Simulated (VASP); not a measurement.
Elastic constants (GPa) of a crystal from PBEsol GGA, VASP's PBE PAW potentials (set 64) run with VASP:

```csv
,xx,yy,zz,yz,xz,xy
xx,22.0,10.5,10.5,0.0,0.0,0.0
yy,10.5,22.0,10.5,0.0,0.0,0.0
zz,10.5,10.5,22.0,0.0,0.0,0.0
yz,0.0,0.0,0.0,20.6,0.0,0.0
xz,0.0,0.0,0.0,0.0,20.6,0.0
xy,0.0,0.0,0.0,0.0,0.0,20.6
```

The 4f electrons are frozen in the core of the lanthanide potential, so the 4f levels and their magnetism are missing. Finite-difference elastic constants of metals are sensitive to mesh and smearing; these come from a single setting (11×11×11 k-points, 0.1 eV smearing), so the shear constants aren't shown to be converged.

**Question.** Work out the Voigt, Reuss and Hill moduli, Young's modulus and Poisson's ratio.

**Answer.** All eigenvalues are positive (smallest 11.5 GPa), so the crystal is elastically stable. K_V = (C11+C22+C33+2(C12+C13+C23))/9 = (66.0 + 2×31.5)/9 = 14.3 GPa; G_V = (66.0 − 31.5 + 3×61.8)/15 = 14.7 GPa. From the compliances, K_R = 14.3 GPa and G_R = 10.1 GPa. Hill: K = 14.3 GPa, G = 12.4 GPa, E = 9KG/(3K+G) = 28.9 GPa, ν = (3K−2G)/(2(3K+G)) = 0.164. K/G = 1.16, below Pugh's 1.75; universal anisotropy A^U = 2.23.

**Question.** With the relaxed cell's density of 6.36 g/cm³, what are the mean sound speeds?

**Answer.** v_l = √((K+4G/3)/ρ) = 2.20 km/s and v_t = √(G/ρ) = 1.40 km/s. The crystal is Eu (bcc), cubic.

The compound is Eu in the bcc structure. It was relaxed first, which changed the volume by -17 % from a starting cell close to the measured one. This level thus makes europium far too dense, and the elastic constants and sound speeds belong to that compressed cell.
